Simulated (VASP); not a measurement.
Computed with optB86b-vdW, VASP's PBE PAW potentials (set 64) (plane waves; VASP 6.6.1).

VASP input:

KPOINTS:
```
Automatic mesh
0
Gamma
9 9 2
0 0 0
```

POSCAR:
```
MoSe2
1.0
  1.6504197199  -2.8586112342   0.0000000000
  1.6504197199   2.8586112342   0.0000000000
  0.0000000000   0.0000000000  13.0069822480
Mo Se
2 4
direct
  0.3333330000   0.6666670000   0.2500000000
  0.6666670000   0.3333330000   0.7500000000
  0.3333330000   0.6666670000   0.8790214794
  0.6666670000   0.3333330000   0.3790214794
  0.6666670000   0.3333330000   0.1209785206
  0.3333330000   0.6666670000   0.6209785206
```

**INCAR**
```
# general
SYSTEM   = MoSe2
PREC     = Accurate
ENCUT    = 520
LREAL    = .FALSE.
LASPH    = .TRUE.

# electronic loop
EDIFF    = 1E-7
NELM     = 100
ALGO     = Normal
LMAXMIX  = 4

# smearing
ISMEAR   = -5

# functional
GGA      = MK
LUSE_VDW = .TRUE.
AGGAC    = 0.0
PARAM1   = 0.1234
PARAM2   = 1.0

# ions
ISIF     = 2

# output
LWAVE    = .FALSE.
LCHARG   = .TRUE.
LORBIT   = 11
NEDOS    = 601

# other
LEFG     = .TRUE.
```

POTCAR, in this order: Mo_sv Se (PBE.64 set). Program: vasp_std.

Output of the run:

File OUTCAR:
```
 ion  position               nearest neighbor table
   1  0.333  0.667  0.250-   4 2.54   5 2.54   4 2.54   5 2.54   4 2.54   5 2.54
   2  0.667  0.333  0.750-   3 2.54   6 2.54   3 2.54   6 2.54   3 2.54   6 2.54
   3  0.333  0.667  0.879-   2 2.54   2 2.54   2 2.54
   4  0.667  0.333  0.379-   1 2.54   1 2.54   1 2.54
   5  0.667  0.333  0.121-   1 2.54   1 2.54   1 2.54
   6  0.333  0.667  0.621-   2 2.54   2 2.54   2 2.54
  LATTYP: Found a hexagonal cell.
 ALAT       =     3.3008398083
 C/A-ratio  =     3.9405069629
 Subroutine PRICEL returns:
 Original cell was already a primitive cell.
 Subroutine GETGRP returns: Found 24 space group operations
The static configuration has the point symmetry D_3d.
 The point group associated with its full space group is D_6h.
The dynamic configuration has the point symmetry D_3d.
 Subroutine INISYM returns: Found 24 space group operations
 Subroutine IBZKPT returns following result:
 Found     24 irreducible k-points:

 Following reciprocal coordinates:
            Coordinates               Weight
  0.000000  0.000000  0.000000      1.000000
  0.111111  0.000000  0.000000      6.000000
  0.222222 -0.000000  0.000000      6.000000
  0.333333  0.000000  0.000000      6.000000
  0.444444 -0.000000  0.000000      6.000000
  0.111111  0.111111  0.000000      6.000000
  0.222222  0.111111  0.000000     12.000000
  0.333333  0.111111  0.000000     12.000000
  0.444444  0.111111  0.000000      6.000000
  0.222222  0.222222  0.000000      6.000000
  0.333333  0.222222  0.000000     12.000000
  0.333333  0.333333  0.000000      2.000000
  0.000000  0.000000  0.500000      1.000000
  0.111111  0.000000  0.500000      6.000000
  0.222222 -0.000000  0.500000      6.000000
  0.333333  0.000000  0.500000      6.000000
  0.444444 -0.000000  0.500000      6.000000
  0.111111  0.111111  0.500000      6.000000
...
```

File OSZICAR:
```
       N       E                     dE             d eps       ncg     rms          rms(c)
DAV:   1     0.455495473995E+03    0.45550E+03   -0.29054E+04  1688   0.156E+03
DAV:   2    -0.425544442980E+01   -0.45975E+03   -0.45035E+03  1859   0.383E+02
DAV:   3    -0.297124919977E+02   -0.25457E+02   -0.25267E+02  1933   0.761E+01
DAV:   4    -0.302695385220E+02   -0.55705E+00   -0.55519E+00  1795   0.108E+01
DAV:   5    -0.302818479893E+02   -0.12309E-01   -0.12304E-01  1979   0.147E+00    0.245E+01
DAV:   6    -0.290690108545E+02    0.12128E+01   -0.18081E+01  1649   0.212E+01    0.748E+00
DAV:   7    -0.286278060865E+02    0.44120E+00   -0.11789E+01  1685   0.153E+01    0.674E+00
DAV:   8    -0.282529599761E+02    0.37485E+00   -0.16270E+00  1861   0.642E+00    0.170E+00
DAV:   9    -0.282567534506E+02   -0.37935E-02   -0.16277E-01  1964   0.192E+00    0.933E-01
DAV:  10    -0.282518751698E+02    0.48783E-02   -0.34547E-02  1851   0.102E+00    0.130E-01
DAV:  11    -0.282521083421E+02   -0.23317E-03   -0.10534E-03  1813   0.181E-01    0.570E-02
DAV:  12    -0.282520885107E+02    0.19831E-04   -0.26000E-04  1877   0.907E-02    0.112E-02
DAV:  13    -0.282520968144E+02   -0.83037E-05   -0.34161E-05  1790   0.331E-02    0.112E-02
DAV:  14    -0.282520967719E+02    0.42484E-07   -0.53965E-06  1855   0.135E-02    0.154E-03
DAV:  15    -0.282520968760E+02   -0.10409E-06   -0.37931E-07  1669   0.257E-03    0.130E-03
DAV:  16    -0.282520968404E+02    0.35657E-07   -0.55519E-08  1143   0.139E-03
   1 F= -.28252097E+02 E0= -.28252097E+02  d E =0.000000E+00
```

### OUTCAR
```
------------------------ aborting loop because EDIFF is reached ----------------------------------------
  FORCE on cell =-STRESS in cart. coord.  units (eV):
  Direction    XX          YY          ZZ          XY          YZ          ZX
  --------------------------------------------------------------------------------------
  Total        0.0380966      0.0380967      0.0401137     -0.0000000      0.0000000      0.0000000
  in kB        0.4973262      0.4973263      0.5236573     -0.0000000      0.0000000      0.0000000
  external PRESSURE =       0.5061033 kB  Pullay stress =       0.0000000 kB
  volume of cell :      122.73
      direct lattice vectors                 reciprocal lattice vectors
     1.650419720 -2.858611234  0.000000000     0.302953239 -0.174910108  0.000000000
     1.650419720  2.858611234  0.000000000     0.302953239  0.174910108  0.000000000
     0.000000000  0.000000000 13.006982248     0.000000000  0.000000000  0.076881784
  FREE ENERGIE OF THE ION-ELECTRON SYSTEM (eV)
  ---------------------------------------------------
  free  energy   TOTEN  =       -28.2520968404 eV

  energy  without entropy=      -28.2520968404  energy(sigma->0) =      -28.25209684

 total charge

# of ion       s       p       d       tot
------------------------------------------
    1        2.272   6.178   3.945  12.395
    2        2.272   6.178   3.945  12.395
    3        1.482   2.322   0.062   3.867
    4        1.482   2.322   0.062   3.867
    5        1.482   2.322   0.062   3.867
    6        1.482   2.322   0.062   3.867
--------------------------------------------------
tot         10.473  21.646   8.138  40.256

 Electric field gradients after diagonalization (V/A^2)
 (convention: |V_zz| > |V_xx| > |V_yy|)
----------------------------------------------------------------------
 ion       V_xx      V_yy      V_zz     asymmetry (V_yy - V_xx)/ V_zz
----------------------------------------------------------------------
   1      35.741    35.736   -71.477       0.000
   2      35.741    35.736   -71.477       0.000
   3      44.927    44.927   -89.855       0.000
   4      44.927    44.927   -89.855       0.000
   5      44.927    44.927   -89.855       0.000
   6      44.927    44.927   -89.855       0.000
```
(Selected blocks of OUTCAR.)

The compound is MoSe2 in the 2H layered structure. It was relaxed first.
